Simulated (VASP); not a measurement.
# A VASP study of La2O3 (PBE + D3(BJ)): structure first, properties next, part 4 of 5

What structure and properties does PBE + D3(BJ) give La2O3, and how near are they to the measured ones? The start is a computed cell from the Materials Project.

VASP 6.6.1; PBE with D3(BJ); plane waves and PAW (La, O).

So far, gap on the k-mesh (eV): step 2 (full relaxation (PBE + D3(BJ))) 3.90; step 3 (density, ELF and potential (PBE + D3(BJ))) 3.90; step 5 (total and projected DOS (PBE + D3(BJ))) 3.88. The relaxed cell has a = 3.919, c = 6.099 Å (conventional setting).

### 6. Core-level energies (PBE + D3(BJ))

Core levels shift with the potential at each site, so they tell like atoms on unlike sites apart.

Contents of INCAR:

```
SYSTEM = La2O3
PREC = Accurate
ENCUT = 520
EDIFF = 1E-06
NELM = 100
ISMEAR = 0
SIGMA = 0.05
LREAL = .FALSE.
ALGO = Normal
GGA = PE
IVDW = 12
NBANDS = 26
LASPH = .TRUE.
LORBIT = 11
LWAVE = .FALSE.
LCHARG = .FALSE.
KPAR = 4
ICORELEVEL = 1
```

Contents of POSCAR:

```
La2O3
1.0
    3.9189284671      0.0000000000      0.0000000000
   -1.9594642336      3.3938916082      0.0000000000
    0.0000000000      0.0000000000      6.0994559889
La O
2 3
Direct
    0.6666666700      0.3333333300      0.7541538505
    0.3333333300      0.6666666700      0.2458461495
    0.6666666700      0.3333333300      0.3540896944
    0.3333333300      0.6666666700      0.6459103056
    0.0000000000      0.0000000000      0.0000000000
```

Contents of KPOINTS:

```
Automatic mesh
0
Gamma
8 8 5
0 0 0
```

Potentials, in the order of the species: La and O (PBE family, release 64).

Started as:

```console
> mpirun -np 4 vasp_std
```

The log of the run:

```text
[... set-up lines as in an earlier step ...]
 entering main loop
       N       E                     dE             d eps       ncg     rms          rms(c)
DAV:   1     0.476830147849E+03    0.47683E+03   -0.15590E+04  2144   0.237E+03
DAV:   2     0.916837281375E+02   -0.38515E+03   -0.37478E+03  2904   0.380E+02
DAV:   3    -0.297901273938E+02   -0.12147E+03   -0.11764E+03  3558   0.201E+02
DAV:   4    -0.464706225338E+02   -0.16680E+02   -0.16654E+02  3610   0.829E+01
DAV:   5    -0.474612029015E+02   -0.99058E+00   -0.98996E+00  3560   0.232E+01    0.149E+01
DAV:   6    -0.418216758803E+02    0.56395E+01   -0.50173E+01  3272   0.409E+01    0.754E+00
DAV:   7    -0.418112356580E+02    0.10440E-01   -0.54534E+00  4048   0.232E+01    0.350E+00
DAV:   8    -0.418072231934E+02    0.40125E-02   -0.53852E-01  3648   0.611E+00    0.126E+00
DAV:   9    -0.418047694863E+02    0.24537E-02   -0.81983E-02  3688   0.232E+00    0.376E-01
DAV:  10    -0.418070459989E+02   -0.22765E-02   -0.33366E-02  3584   0.122E+00    0.185E-01
DAV:  11    -0.418078969491E+02   -0.85095E-03   -0.95578E-03  3560   0.738E-01    0.123E-01
DAV:  12    -0.418081540685E+02   -0.25712E-03   -0.21468E-03  3248   0.334E-01    0.599E-02
DAV:  13    -0.418081802986E+02   -0.26230E-04   -0.11087E-03  3720   0.225E-01    0.217E-02
DAV:  14    -0.418081882713E+02   -0.79728E-05   -0.14684E-04  3328   0.894E-02    0.133E-02
DAV:  15    -0.418081860111E+02    0.22603E-05   -0.44517E-05  3824   0.484E-02    0.292E-03
DAV:  16    -0.418081861966E+02   -0.18551E-06   -0.41775E-06  2728   0.154E-02
   1 F= -.43112232E+02 E0= -.43112232E+02  d E =-.799664E-17
```

Run time: 30 s. Hardware: 4 MPI ranks of AMD EPYC 7R43, shared host; peak memory 0.95 GiB.

OUTCAR, selected parts (step 6):

```text
   NELECT =      40.0000    total number of electrons

 the core state eigenenergies are
   1-  1s -38724.9089  2s  -6150.3529  2p  -5509.8424  3s  -1302.5858  3p  -1098.1663
       3d   -804.7580  4s   -250.1092  4p   -183.6857  4d    -87.6454
   2-  1s -38724.9089  2s  -6150.3529  2p  -5509.8424  3s  -1302.5858  3p  -1098.1663
       3d   -804.7580  4s   -250.1092  4p   -183.6857  4d    -87.6454
   3-  1s   -497.3779
   4-  1s   -497.3779
   5-  1s   -497.2283

 E-fermi :   6.3147

 k-point     1 :       0.0000    0.0000    0.0000
  band No.  band energies     occupation
    ...
     16       3.9632      2.00000
     17       4.3834      2.00000
     18       5.6664      2.00000
     19       5.6664      2.00000
     20       5.9368      2.00000
     21      10.4040      0.00000
     22      10.6730      0.00000
     23      10.6730      0.00000
     24      11.2760      0.00000
     25      11.4728      0.00000
    ...

 Edisp (eV)   -1.30405

  Total       0.00322     0.00322    -0.01859    -0.00000     0.00000    -0.00000
  in kB       0.06359     0.06359    -0.36719    -0.00000     0.00000    -0.00000
  external pressure =       -0.08 kB  Pullay stress =        0.00 kB

 POSITION                                       TOTAL-FORCE (eV/Angst)
 -----------------------------------------------------------------------------------
      1.95946      1.13130      4.59993        -0.000000      0.000000      0.007619
     -0.00000      2.26259      1.49953         0.000000     -0.000000     -0.007619
      1.95946      1.13130      2.15975        -0.000000      0.000000     -0.007598
     -0.00000      2.26259      3.93970         0.000000      0.000000      0.007598
      0.00000      0.00000      0.00000        -0.000000      0.000000      0.000000
 -----------------------------------------------------------------------------------
    total drift:                                0.000000      0.000000      0.000000

  FREE ENERGIE OF THE ION-ELECTRON SYSTEM (eV)
  ---------------------------------------------------
  free  energy   TOTEN  =       -43.1122323100 eV

  energy  without entropy=      -43.1122323100  energy(sigma->0) =      -43.11223231

[... 9 parts as in an earlier step ...]

[... 7 further parts left out ...]
```

These are scalar-relativistic Kohn-Sham levels of the ground state, with no core hole, so they are not binding energies.

This step gave:

```yaml
scf_cycles: 16
bands: 26
irreducible_k_points: 40
fermi_energy: 6.315 eV
pressure: -0.008000 GPa
valence_top_at_k: 0.25, 0.25, 0.4
least_direct_gap_at_k: 0.375, 0.25, 0
gap_on_the_k_mesh: 3.899 eV
least_direct_gap_on_the_k_mesh: 4.070 eV
```

Kohn-Sham core levels. Core levels, by row:

| atom | shell | level below the valence-band top (eV) |
| --- | --- | --- |
| La1 | 1s | 38731 |
| La1 | 2s | 6156 |
| La1 | 2p | 5516 |
| La1 | 3s | 1309 |
| La1 | 3p | 1104 |
| La1 | 3d | 810.8 |
| La1 | 4s | 256.1 |
| La1 | 4p | 189.7 |
| La1 | 4d | 93.67 |
| La2 | 1s | 38731 |
| La2 | 2s | 6156 |
| La2 | 2p | 5516 |
| La2 | 3s | 1309 |
| La2 | 3p | 1104 |
| La2 | 3d | 810.8 |
| La2 | 4s | 256.1 |
| La2 | 4p | 189.7 |
| La2 | 4d | 93.67 |
| O3 | 1s | 503.4 |
| O4 | 1s | 503.4 |
| O5 | 1s | 503.3 |

The O 1s level differs by about 0.1 eV between unlike sites.

### 7. Independent-particle dielectric function (PBE + D3(BJ))

LOPTICS sums transitions from filled to empty bands. The mesh is finer than in the run before. NBANDS is raised for it.

INCAR, as its differences from that of step 6:

```diff
@@ -11,3 +11,3 @@
 IVDW = 12
-NBANDS = 26
+NBANDS = 60
 LASPH = .TRUE.
@@ -17,2 +17,4 @@
 KPAR = 4
-ICORELEVEL = 1
+LOPTICS = .TRUE.
+NEDOS = 1500
+CSHIFT = 0.1
```

POSCAR is that of step 6.

Contents of KPOINTS:

```
Automatic mesh
0
Gamma
12 12 7
0 0 0
```

Started as:

```console
> mpirun -np 4 vasp_std
```

The log of the run:

```text
[... set-up lines as in an earlier step ...]
 entering main loop
       N       E                     dE             d eps       ncg     rms          rms(c)
DAV:   1     0.381862718537E+03    0.38186E+03   -0.13669E+04 19160   0.103E+03
DAV:   2     0.174474699801E+02   -0.36442E+03   -0.27557E+03 14520   0.218E+02
DAV:   3    -0.429496855949E+02   -0.60397E+02   -0.55972E+02 14512   0.949E+01
DAV:   4    -0.473447073602E+02   -0.43950E+01   -0.42953E+01 20452   0.233E+01
DAV:   5    -0.475523015041E+02   -0.20759E+00   -0.20611E+00 22828   0.437E+00    0.148E+01
DAV:   6    -0.421803334507E+02    0.53720E+01   -0.12491E+01 21472   0.170E+01    0.775E+00
DAV:   7    -0.418072964703E+02    0.37304E+00   -0.12533E+00 21188   0.749E+00    0.353E+00
DAV:   8    -0.417939664662E+02    0.13330E-01   -0.30978E-01 19504   0.231E+00    0.124E+00
DAV:   9    -0.418060438008E+02   -0.12077E-01   -0.43107E-02 20148   0.101E+00    0.389E-01
DAV:  10    -0.418068868432E+02   -0.84304E-03   -0.51573E-03 19648   0.297E-01    0.258E-01
DAV:  11    -0.418080915382E+02   -0.12047E-02   -0.16256E-03 19124   0.199E-01    0.540E-02
DAV:  12    -0.418081093789E+02   -0.17841E-04   -0.12230E-04 17908   0.716E-02    0.178E-02
DAV:  13    -0.418081495372E+02   -0.40158E-04   -0.56292E-05 14724   0.270E-02    0.702E-03
DAV:  14    -0.418081546877E+02   -0.51505E-05   -0.53477E-06 16680   0.116E-02    0.310E-03
DAV:  15    -0.418081554272E+02   -0.73955E-06   -0.14154E-06 13404   0.496E-03
   1 F= -.43112202E+02 E0= -.43112202E+02  d E =-.954912E-13
 optical routines
 imaginary and real dielectric function
 recalculating local potential from charge density
 direction            1
 direction            2
 direction            3
```

It took 2.2 min on 4 MPI ranks; peak memory 3.6 GiB; 8.8 min of CPU time.

From OUTCAR (step 7):

```text
   k-points           NKPTS =    112   k-points in BZ     NKDIM =    112   number of bands    NBANDS=     60

   NELECT =      40.0000    total number of electrons

 E-fermi :   6.2795

 k-point     1 :       0.0000    0.0000    0.0000
  band No.  band energies     occupation
    ...
     16       3.9628      2.00000
     17       4.3835      2.00000
     18       5.6668      2.00000
     19       5.6668      2.00000
     20       5.9368      2.00000
     21      10.4040      0.00000
     22      10.6731      0.00000
     23      10.6731      0.00000
     24      11.2760      0.00000
     25      11.4728      0.00000
    ...

 Edisp (eV)   -1.30405

  Total       0.00472     0.00472    -0.01791    -0.00000    -0.00000     0.00000
  in kB       0.09322     0.09322    -0.35368    -0.00000    -0.00000     0.00000
  external pressure =       -0.06 kB  Pullay stress =        0.00 kB

 POSITION                                       TOTAL-FORCE (eV/Angst)
 -----------------------------------------------------------------------------------
      1.95946      1.13130      4.59993         0.000000     -0.000000      0.007251
     -0.00000      2.26259      1.49953         0.000000      0.000000     -0.007251
      1.95946      1.13130      2.15975         0.000000      0.000000     -0.007614
     -0.00000      2.26259      3.93970        -0.000000     -0.000000      0.007614
      0.00000      0.00000      0.00000         0.000000      0.000000      0.000000
 -----------------------------------------------------------------------------------
    total drift:                                0.000000      0.000000      0.000000

  FREE ENERGIE OF THE ION-ELECTRON SYSTEM (eV)
  ---------------------------------------------------
  free  energy   TOTEN  =       -43.1122015406 eV

  energy  without entropy=      -43.1122015406  energy(sigma->0) =      -43.11220154

 plasma frequency squared (from intraband transitions) (eV^2)
  --------------------------------------------------------------------------------------
       0.000      -0.000       0.000
      -0.000       0.000      -0.000
       0.000      -0.000       0.000

[... 8 parts as in an earlier step ...]

[... 8 further parts left out ...]
```

These are independent-particle spectra without excitons or local fields. Their onset and peaks carry the functional's gap error, and fine structure and low peaks depend on the mesh and on CSHIFT.

Numbers from this step:

| Quantity | Value |
| --- | --- |
| SCF cycles | 15 |
| bands | 60 |
| irreducible k-points | 112 |
| Fermi energy | 6.279 eV |
| pressure | -0.005575 GPa |
| valence top at k | 0.25, 0.25, 0.4286 |
| least direct gap at k | 0.3333, 0.3333, 0 |
| gap on the k-mesh | 3.885 eV |
| least direct gap on the k-mesh | 3.977 eV |

The imaginary dielectric function has structure finer than the step of the table below, so its rows give means over 1 eV, whole bins alone (the curve runs from 0 to 25.0 eV). Peaks (eV: height): xx 7.3: 6.80, 9.9: 7.50, 22.8: 2.92; zz 6.1: 6.73, 7.6: 6.61, 9.2: 6.48, 18.4: 3.66, 20.8: 3.13.

The imaginary dielectric function by photon energy; means over each step:

| photon energy (eV) | xx | zz |
| --- | --- | --- |
| 1 | 0.0150 | 0.0150 |
| 2 | 0.0362 | 0.0363 |
| 3 | 0.0825 | 0.0831 |
| 4 | 0.654 | 0.701 |
| 5 | 3.47 | 3.45 |
| 6 | 5.64 | 6.25 |
| 7 | 5.99 | 5.64 |
| 8 | 5.30 | 5.05 |
| 9 | 5.32 | 5.54 |
| 10 | 6.41 | 4.94 |
| 11 | 2.70 | 1.68 |
| 12 | 1.44 | 0.854 |
| 13 | 0.719 | 0.451 |
| 14 | 0.679 | 0.511 |
| 15 | 0.956 | 0.880 |
| 16 | 1.19 | 1.67 |
| 17 | 1.32 | 1.78 |
| 18 | 2.31 | 3.03 |
| 19 | 2.03 | 2.67 |
| 20 | 2.21 | 2.56 |
| 21 | 2.56 | 2.82 |
| 22 | 2.45 | 2.56 |
| 23 | 2.48 | 1.76 |
| 24 | 1.28 | 1.01 |

Table of real dielectric function by photon energy:

| photon energy (eV) | xx | zz |
| --- | --- | --- |
| 0 | 4.90 | 4.80 |
| 1 | 4.97 | 4.87 |
| 2 | 5.21 | 5.11 |
| 3 | 5.75 | 5.65 |
| 4 | 7.22 | 7.15 |
| 5 | 7.72 | 8.38 |
| 6 | 6.25 | 5.08 |
| 7 | 4.20 | 3.42 |
| 8 | 2.02 | 1.13 |
| 9 | 2.05 | 1.97 |
| 10 | -0.965 | -1.57 |
| 11 | -2.01 | -1.43 |
| 12 | -1.01 | -0.285 |
| 13 | -0.0973 | 0.545 |
| 14 | 0.843 | 1.44 |
| 15 | 1.20 | 1.91 |
| 16 | 1.25 | 2.20 |
| 17 | 1.83 | 2.15 |
| 18 | 1.01 | 1.98 |
| 19 | 1.15 | 0.595 |
| 20 | 0.925 | 0.773 |
| 21 | 0.416 | -0.188 |
| 22 | 0.0886 | -0.473 |
| 23 | -1.05 | -1.25 |
| 24 | -1.45 | -1.11 |

The mean of ε2 over directions passes 5 % of its top at 4.00 eV, against a least direct gap of 3.98 eV on this mesh, so absorption sets in close to the direct gap.

(Part 4 of 5 ends here.)

[Lines on the potential files, build, host, timing and source positions are cut from VASP's logs without a mark.]

[Logs are printed without paths, hosts, clocks, repeated set-up lines and the standing remarks that a program may print on its own settings, such as how far it seeks lower states.]

[Hosts, paths, dates, database ids (printed as entryN), source tags and the programs' standing remarks are cut or masked in the printed files.]

[A measured line is paired with the nearest computed mode of its activity, which favours agreement.]

[In band tables of VASP the shares of atoms and orbitals are scaled to a sum of 1 inside the atoms' spheres.]
